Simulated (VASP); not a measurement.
Output of a VASP run:

**OSZICAR**
```
       N       E                     dE             d eps       ncg     rms          rms(c)
DAV:   1     0.555955514659E+02    0.55596E+02   -0.52219E+03   672   0.102E+03
DAV:   2    -0.131238683606E+02   -0.68719E+02   -0.63689E+02   880   0.147E+02
DAV:   3    -0.177027726050E+02   -0.45789E+01   -0.45027E+01   872   0.417E+01
DAV:   4    -0.177784922878E+02   -0.75720E-01   -0.75670E-01   800   0.600E+00
DAV:   5    -0.177796936123E+02   -0.12013E-02   -0.12013E-02   852   0.904E-01    0.469E+00
DAV:   6    -0.172187119720E+02    0.56098E+00   -0.76683E-01   724   0.403E+00    0.281E+00
DAV:   7    -0.170946525552E+02    0.12406E+00   -0.46857E-01   784   0.322E+00    0.104E+00
DAV:   8    -0.170894073046E+02    0.52453E-02   -0.23141E-02   744   0.949E-01    0.496E-02
DAV:   9    -0.170893429061E+02    0.64398E-04   -0.70836E-04   812   0.194E-01    0.291E-02
DAV:  10    -0.170893474193E+02   -0.45132E-05   -0.46425E-05   800   0.466E-02    0.105E-02
DAV:  11    -0.170893490328E+02   -0.16135E-05   -0.71184E-06   776   0.159E-02    0.478E-03
DAV:  12    -0.170893486634E+02    0.36940E-06   -0.16702E-06   476   0.734E-03
   1 F= -.17089349E+02 E0= -.17089400E+02  d E =-.170893E+02
       N       E                     dE             d eps       ncg     rms          rms(c)
DAV:   1    -0.170897156177E+02   -0.36658E-03   -0.28038E-03   764   0.309E-01    0.296E-02
DAV:   2    -0.170896632094E+02    0.52408E-04   -0.12198E-04   808   0.740E-02    0.167E-02
DAV:   3    -0.170896386954E+02    0.24514E-04   -0.59568E-05   828   0.409E-02    0.301E-03
DAV:   4    -0.170896386341E+02    0.61284E-07   -0.50294E-06   720   0.140E-02
   2 F= -.17089639E+02 E0= -.17089705E+02  d E =-.289971E-03
       N       E                     dE             d eps       ncg     rms          rms(c)
DAV:   1    -0.170901909741E+02   -0.55228E-03   -0.11649E-02   772   0.630E-01    0.605E-02
DAV:   2    -0.170899703393E+02    0.22063E-03   -0.50780E-04   808   0.151E-01    0.342E-02
DAV:   3    -0.170898669349E+02    0.10340E-03   -0.25204E-04   828   0.840E-02    0.612E-03
DAV:   4    -0.170898666599E+02    0.27497E-06   -0.21292E-05   724   0.288E-02    0.258E-03
DAV:   5    -0.170898666929E+02   -0.33021E-07   -0.90369E-07   476   0.672E-03
   3 F= -.17089867E+02 E0= -.17089959E+02  d E =-.518029E-03
       N       E                     dE             d eps       ncg     rms          rms(c)
DAV:   1    -0.170900225879E+02   -0.15593E-03   -0.10279E-03   700   0.232E-01    0.847E-03
DAV:   2    -0.170900252763E+02   -0.26884E-05   -0.31203E-05   828   0.389E-02    0.349E-03
DAV:   3    -0.170900252762E+02    0.72191E-10   -0.59696E-07   436   0.650E-03
   4 F= -.17090025E+02 E0= -.17090123E+02  d E =-.158583E-03
```

**OUTCAR**
```
------------------------ aborting loop because EDIFF is reached ----------------------------------------
  FORCE on cell =-STRESS in cart. coord.  units (eV):
  Direction    XX          YY          ZZ          XY          YZ          ZX
  --------------------------------------------------------------------------------------
  Total        0.0170973      0.0170973     -0.0414261      0.0000000      0.0000000      0.0000000
  in kB        0.2197254      0.2197254     -0.5323844      0.0000000      0.0000000      0.0000000
  external PRESSURE =      -0.0309779 kB  Pullay stress =       0.0000000 kB
  volume of cell :      124.67
      direct lattice vectors                 reciprocal lattice vectors
     2.249607170 -3.896434068  0.000000000     0.222261027 -0.128322459  0.000000000
     2.249607170  3.896434068 -0.000000000     0.222261027  0.128322459  0.000000000
     0.000000000  0.000000000  7.111399344     0.000000000  0.000000000  0.140619300
 POSITION                                       TOTAL-FORCE (eV/Angst)
 -----------------------------------------------------------------------------------
      0.00000     -0.00000      7.11140         0.000000     -0.000000      0.000000
      2.24961      1.29881      4.49941         0.000000      0.000000     -0.017523
      2.24961     -1.29881      2.61199         0.000000     -0.000000      0.017523
      2.24961      1.29881      1.59350         0.000000      0.000000      0.001760
      2.24961     -1.29881      5.51790        -0.000000     -0.000000     -0.001760
 -----------------------------------------------------------------------------------
    total drift:                               -0.000000     -0.000000     -0.000000
  FREE ENERGIE OF THE ION-ELECTRON SYSTEM (eV)
  ---------------------------------------------------
  free  energy   TOTEN  =       -17.0900252762 eV

  energy  without entropy=      -17.0903174934  energy(sigma->0) =      -17.09012268

 reached required accuracy - stopping structural energy minimisation
```
(Selected blocks of OUTCAR.)

### POSCAR
```
Mg3Sb2
1
    2.2537866954    -3.9036732190    -0.0000000000
    2.2537866954     3.9036732190    -0.0000000000
    0.0000000000     0.0000000000     7.0854232289
Mg Sb
3 2
Direct
  0.0000000000   0.0000000000   0.0000000000
  0.3333330000   0.6666670000   0.6338489376
  0.6666670000   0.3333330000   0.3661510624
  0.3333330000   0.6666670000   0.2242690607
  0.6666670000   0.3333330000   0.7757309393
```

Task: Write an INCAR and KPOINTS that could have produced this output.

Result: One answer among several that fit: the input of the run itself, LDA (Ceperley-Alder, Perdew-Zunger), plane waves, VASP's LDA PAW potentials (set 64).

File KPOINTS:
```
Automatic mesh
0
Gamma
7 7 4
0 0 0
```

**INCAR**
```
SYSTEM = Mg3Sb2
PREC = Accurate
ENCUT = 520
EDIFF = 1E-6
NELM = 100
ALGO = Normal
LREAL = .FALSE.
LASPH = .TRUE.
ISMEAR = 1
SIGMA = 0.1
LMAXMIX = 4
LWAVE = .FALSE.
LCHARG = .FALSE.
IBRION = 2
ISIF = 3
NSW = 60
EDIFFG = -0.02
```

POTCAR, in this order: Mg Sb (LDA.64 set). Program: vasp_std.

The compound is Mg3Sb2 in the a-la2o3 structure. This run relaxes it. Symmetry was kept, so distortions that lower it aren't found. The start is the result of an earlier pass.
